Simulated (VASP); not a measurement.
# TePd (Pm-3m) in VASP: settings compared

The runs below take TePd through single point, with PBEsol, PBEsol+D3(BJ), PBE.

Program: VASP 6.6.1. These are calculated values, not measurements. Logs are shortened: lines on timing, memory, paths and dates and some standing lists are left out, and cuts for length are marked.

**1. The cell of the first run**

It takes space group Pm-3m (No. 221, cubic). The conventional cell has a = 3.392 Å, b = 3.392 Å, c = 3.392 Å, α = 90.00°, β = 90.00°, γ = 90.00°. Within 3.9 Å of Pd (site symmetry m-3m) lie 8 Te at 2.94 Å and 6 Pd at 3.39 Å. Te (site symmetry m-3m) has 8 Pd at 2.94 Å and 6 Te at 3.39 Å within 3.9 Å.

**2. Single point, PBEsol**

INCAR reads:

```
SYSTEM = TePd
ALGO     = Normal         ! electronic algorithm
EDIFF    = 1E-6           ! SCF threshold, eV
ENCUT    = 500            ! plane-wave cutoff, eV
GGA      = PS             ! functional
GGA_COMPAT= .False.      
ISIF     = 2              ! what is computed and relaxed
ISMEAR   = -1             ! smearing method
LASPH    = .True.         ! aspherical terms in the spheres
LCHARG   = .False.        ! write CHGCAR
LREAL    = .False.        ! projectors in reciprocal space
LWAVE    = .False.        ! write WAVECAR
NBANDS   = 15             ! bands
NELM     = 120            ! most SCF steps
PREC     = Accurate       ! precision mode
SIGMA    = 0.05           ! smearing width, eV
```

KPOINTS reads:

```
k-points
0
Gamma
  7 7 7
  0 0 0
```

POSCAR reads:

```
TePd
1.0
    3.3923872842      0.0000000000      0.0000000000
    0.0000000000      3.3923872842      0.0000000000
    0.0000000000      0.0000000000      3.3923872842
Pd Te
1 1
Direct
    0.0000000000      0.0000000000      0.0000000000
    0.5000000000      0.5000000000      0.5000000000
```

Potentials or basis: VASP PAW PBE potentials, release 64 (Pd, Te).

On the command line:

```console
cat potpaw_PBE.64/Pd/POTCAR potpaw_PBE.64/Te/POTCAR > POTCAR
mpirun -np 1 vasp_std > vasp.out
```

OUTCAR:

```text
SYSTEM = TePd
   EDIFF = 1E-6
   ENCUT = 500
   GGA = PS
   ISIF = 2
   ISMEAR = -1
   LASPH = .True.
   LREAL = .False.
   NELM = 120
   PREC = Accurate

 ion  position               nearest neighbor table
   1  0.000  0.000  0.000-   2 2.94   2 2.94   2 2.94   2 2.94   2 2.94   2 2.94   2 2.94   2 2.94

   2  0.500  0.500  0.500-   1 2.94   1 2.94   1 2.94   1 2.94   1 2.94   1 2.94   1 2.94   1 2.94

  LATTYP: Found a simple cubic cell.
 ALAT       =     3.3923872842

  Lattice vectors:

 A1 = (   3.3923872842,   0.0000000000,   0.0000000000)
 A2 = (   0.0000000000,   3.3923872842,   0.0000000000)
 A3 = (   0.0000000000,   0.0000000000,   3.3923872842)

Analysis of symmetry for initial positions (statically):
=====================================================================
 Subroutine PRICEL returns:
 Original cell was already a primitive cell.

 Routine SETGRP: Setting up the symmetry group for a
 simple cubic supercell.

 Subroutine GETGRP returns: Found 48 space group operations
 (whereof 48 operations were pure point group operations)
 out of a pool of 48 trial point group operations.

The static configuration has the point symmetry O_h .

Analysis of symmetry for dynamics (positions and initial velocities):
=====================================================================
 Subroutine PRICEL returns:
 Original cell was already a primitive cell.

 Routine SETGRP: Setting up the symmetry group for a
 simple cubic supercell.

 Subroutine GETGRP returns: Found 48 space group operations
 (whereof 48 operations were pure point group operations)
 out of a pool of 48 trial point group operations.

The dynamic configuration has the point symmetry O_h .

 Subroutine INISYM returns: Found 48 space group operations
 (whereof 48 operations are pure point group operations),
 and found     1 'primitive' translations

----------------------------------------------------------------------------------------

                                     Primitive cell

  volume of cell :      39.0406

  direct lattice vectors                    reciprocal lattice vectors
     3.392387284  0.000000000  0.000000000     0.294777664  0.000000000  0.000000000
     0.000000000  3.392387284  0.000000000     0.000000000  0.294777664  0.000000000
     0.000000000  0.000000000  3.392387284     0.000000000  0.000000000  0.294777664

  length of vectors
     3.392387284  3.392387284  3.392387284     0.294777664  0.294777664  0.294777664

  position of ions in fractional coordinates (direct lattice)
     0.000000000  0.000000000  0.000000000
     0.500000000  0.500000000  0.500000000

  ion indices of the primitive-cell ions
   primitive index   ion index
                 1           1
                 2           2

----------------------------------------------------------------------------------------

 KPOINTS: k-points

Automatic generation of k-mesh.
 Grid dimensions read from file:
 generate k-points for:    7    7    7

 Generating k-lattice:

  Cartesian coordinates                     Fractional coordinates (reciprocal lattice)
     0.042111095  0.000000000  0.000000000     0.142857143  0.000000000  0.000000000
     0.000000000  0.042111095  0.000000000     0.000000000  0.142857143  0.000000000
     0.000000000  0.000000000  0.042111095     0.000000000  0.000000000  0.142857143

  Length of vectors
     0.042111095  0.042111095  0.042111095

  Shift w.r.t. Gamma in fractional coordinates (k-lattice)
     0.000000000  0.000000000  0.000000000

 Subroutine IBZKPT returns following result:
 ===========================================

 Found     20 irreducible k-points:

 Following reciprocal coordinates:
            Coordinates               Weight
  0.000000  0.000000  0.000000      1.000000
  0.142857  0.000000  0.000000      6.000000
  0.285714  0.000000  0.000000      6.000000
  0.428571  0.000000  0.000000      6.000000
  0.142857  0.142857  0.000000     12.000000
  0.285714  0.142857  0.000000     24.000000
[... 12 lines left out ...]
  0.428571  0.428571  0.285714     24.000000
  0.428571  0.428571  0.428571      8.000000
   k-points           NKPTS =     20   k-points in BZ     NKDIM =     20   number of bands    NBANDS=     15
   number of dos      NEDOS =    301   number of ions     NIONS =      2
   total plane-waves  NPLWV =  21952
   dimension x,y,z NGX =    28 NGY =   28 NGZ =   28
   dimension x,y,z NGXF=    56 NGYF=   56 NGZF=   56
   ions per type =               1   1
   NGX,Y,Z   is equivalent  to a cutoff of  13.72, 13.72, 13.72 a.u.
   NGXF,Y,Z  is equivalent  to a cutoff of  27.44, 27.44, 27.44 a.u.
 SYSTEM =  TePd
   PREC   = accura    normal or accurate (medium, high low for compatibility)
   ISTART =      0    job   : 0-new  1-cont  2-samecut
   ICHARG =      2    charge: 1-file 2-atom 10-const
   ISPIN  =      1    spin polarized calculation?
   LNONCOLLINEAR =      F non collinear calculations
   LSORBIT =      F    spin-orbit coupling
   LASPH  =      T    aspherical Exc in radial PAW
   ENCUT  =  500.0 eV  36.75 Ry    6.06 a.u.   6.19  6.19  6.19*2*pi/ulx,y,z
   NELM   =    120;   NELMIN=  2; NELMDL= -5     # of ELM steps
   EDIFF  = 0.1E-05   stopping-criterion for ELM
   LREAL  =      F    real-space projection
[... 7 lines left out ...]
   TEBEG  =    0.0;   TEEND  =   0.0 temperature during run
   PSTRESS=    0.0 pullay stress
   NELECT =      16.0000    total number of electrons
   NUPDOWN=      -1.0000    fix difference up-down
   EMIN   =  10.00;   EMAX   =-10.00  energy-range for DOS
   EFERMI =   0.00;   METHOD = LEGACY
   ISMEAR =    -1;   SIGMA  =   0.05  broadening in eV -4-tet -1-fermi 0-gaus
   EFERMI_NEDOS =   21; number of points for ismear=-14 and -15
   IALGO  =     38    algorithm
   IMIX   =      4    mixing-type and parameters
     AMIX     =   0.40;   BMIX     =  1.00
     AMIX_MAG =   1.60;   BMIX_MAG =  1.00
  volume/ion in A,a.u.               =      19.52       131.73
  Fermi-wavevector in a.u.,A,eV,Ry     =   1.216026  2.297955 20.119185  1.478718
  Thomas-Fermi vector in A             =   2.351393
   LORBIT       =      0    0 simple, 1 ext, 2 COOP (PROOUT), +10 PAW based schemes
   GGA     = PS    functional components
   LHFCALC =     F    Hartree Fock is set to
   AEXX    =    0.0000 exact exchange contribution
   IVDW    =     0    specifies the selected vdW correction
   LEPSILON=     F    determine dielectric tensor
   LRPA    =     F    only Hartree local field effects (RPA)
 non-spin polarized calculation
  energy-cutoff  :      500.00
  volume of cell :       39.04
 maximum number of plane-waves:      1021
 NGX is ok and might be reduce to    28
   NGX = 13   NGY = 13   NGZ = 13

 number of electron      16.0000004 magnetization

 Free energy of the ion-electron system (eV)
  ---------------------------------------------------
  ext. energy  EPLUGINS =         0.00000000
  ---------------------------------------------------
  free energy    TOTEN  =        -9.76796155 eV

  energy without entropy =       -9.76103415  energy(sigma->0) =       -9.76449785

 E-fermi :  10.6302     XC(G=0): -11.8428

 val. band max:       10.6134778782   @ k =   0.1429   0.1429   0.0000
 cond. band min:      10.7631910011   @ k =   0.2857   0.1429   0.1429
 fundamental gap:      0.1497131229
 Fermi energy:        10.6302041446

 k-point     1 :       0.0000    0.0000    0.0000
  band No.  band energies     occupation
      1      -3.8670      2.00000
      2       6.3713      2.00000
      3       6.3713      2.00000
      4       7.8371      2.00000
      5       7.8371      2.00000
      6       7.8371      2.00000
      7       9.4695      2.00000
      8       9.4695      2.00000
      9       9.4695      2.00000
     10      12.8772      0.00000
     11      16.8956      0.00000
     12      16.8956      0.00000
     13      24.4792      0.00000
     14      24.4792      0.00000
     15      24.4792      0.00000

 k-point     2 :       0.1429    0.0000    0.0000
  band No.  band energies     occupation
      1      -3.6432      2.00000
      2       6.0036      2.00000
      3       6.4245      2.00000
      4       7.4069      2.00000
      5       7.4069      2.00000
      6       7.8449      2.00000
      7       8.4086      2.00000
      8      10.1485      1.99987
      9      10.1485      1.99987
     10      13.8973      0.00000
     11      16.7336      0.00000
     12      18.0519      0.00000
     13      22.3120      0.00000
     14      22.3120      0.00000
     15      23.1096      0.00000

 k-point     3 :       0.2857    0.0000    0.0000
  band No.  band energies     occupation
      1      -3.0349      2.00000
      2       4.3525      2.00000
      3       6.5489      2.00000
      4       6.8401      2.00000
      5       6.8401      2.00000
      6       7.8625      2.00000
      7       8.2024      2.00000
      8      11.4236      0.00000
      9      11.4236      0.00000
     10      14.7702      0.00000
     11      16.3535      0.00000
     12      19.7383      0.00000
     13      19.7383      0.00000
     14      19.8443      0.00000
     15      21.9454      0.00000
[... 271 lines left out ...]
 k-point    19 :       0.4286    0.4286    0.2857
  band No.  band energies     occupation
      1      -0.5841      2.00000
      2       4.3852      2.00000
      3       4.3937      2.00000
      4       6.0590      2.00000
      5       7.5704      2.00000
      6       8.2161      2.00000
      7       8.3852      2.00000
      8       9.1854      2.00000
      9      11.0352      0.00061
     10      11.9994      0.00000
     11      14.6351      0.00000
     12      15.0012      0.00000
     13      18.1443      0.00000
     14      23.9640      0.00000
     15      26.8096      0.00000

 k-point    20 :       0.4286    0.4286    0.4286
  band No.  band energies     occupation
      1       0.0900      2.00000
      2       4.1952      2.00000
      3       4.1952      2.00000
      4       4.6956      2.00000
      5       8.3306      2.00000
      6       8.3306      2.00000
      7       9.4275      2.00000
      8      10.5705      1.53475
      9      10.5705      1.53475
     10      12.7679      0.00000
     11      12.7940      0.00000
     12      12.7940      0.00000
     13      15.9216      0.00000
     14      27.4632      0.00000
     15      27.4632      0.00000

------------------------ aborting loop because EDIFF is reached ----------------------------------------

  FORCE on cell =-STRESS in cart. coord.  units (eV):
  Direction    XX          YY          ZZ          XY          YZ          ZX
  --------------------------------------------------------------------------------------
  -------------------------------------------------------------------------------------
  Total       -0.0042876     -0.0042876     -0.0042876     -0.0000000     -0.0000000     -0.0000000
  in kB       -0.1759576     -0.1759576     -0.1759576     -0.0000000     -0.0000000     -0.0000000
  external PRESSURE =      -0.1759576 kB  Pullay stress =       0.0000000 kB

 VOLUME and BASIS-vectors are now :
 -----------------------------------------------------------------------------
  energy-cutoff  :      500.00
  volume of cell :       39.04
      direct lattice vectors                 reciprocal lattice vectors
     3.392387284  0.000000000  0.000000000     0.294777664  0.000000000  0.000000000
     0.000000000  3.392387284  0.000000000     0.000000000  0.294777664  0.000000000
     0.000000000  0.000000000  3.392387284     0.000000000  0.000000000  0.294777664

 POSITION                                       TOTAL-FORCE (eV/Angst)
 -----------------------------------------------------------------------------------
      0.00000      0.00000      0.00000         0.000000      0.000000      0.000000
      1.69619      1.69619      1.69619         0.000000      0.000000      0.000000
 -----------------------------------------------------------------------------------
    total drift:                               -0.000000      0.000000     -0.000000

  FREE ENERGIE OF THE ION-ELECTRON SYSTEM (eV)
  ---------------------------------------------------
  free  energy   TOTEN  =        -9.7679615533 eV

  energy  without entropy=       -9.7610341516  energy(sigma->0) =       -9.76449785
```

It took 13 s on 1 thread of Intel Xeon 8481C, shared host; peak memory 0.16 GiB.

Results:

```
Free energy            : -9.7680 eV
Pressure               : 0.0 GPa
Band gap on the k mesh : zero (bands 8 and 9 overlap by 3.15 eV)
```

Levels at points of the mesh, in eV from the Fermi level:
| k point | band 4 | band 5 | band 6 | band 7 | band 8 | band 9 | band 10 | band 11 | band 12 | band 13 |
| --- | --- | --- | --- | --- | --- | --- | --- | --- | --- | --- |
| (0.00, 0.00, 0.00) | -2.79 | -2.79 | -2.79 | -1.16 | -1.16 | -1.16 | 2.25 | 6.27 | 6.27 | 13.85 |

Caveat: the PAW data sets were made with another functional, which shifts forces and pressure a little; spin-orbit coupling is left out, which moves the levels of the heavy elements.

(Continued in part 2 of 3.)

The gap in the log of VASP goes by the Fermi energy; the results here count the filled bands.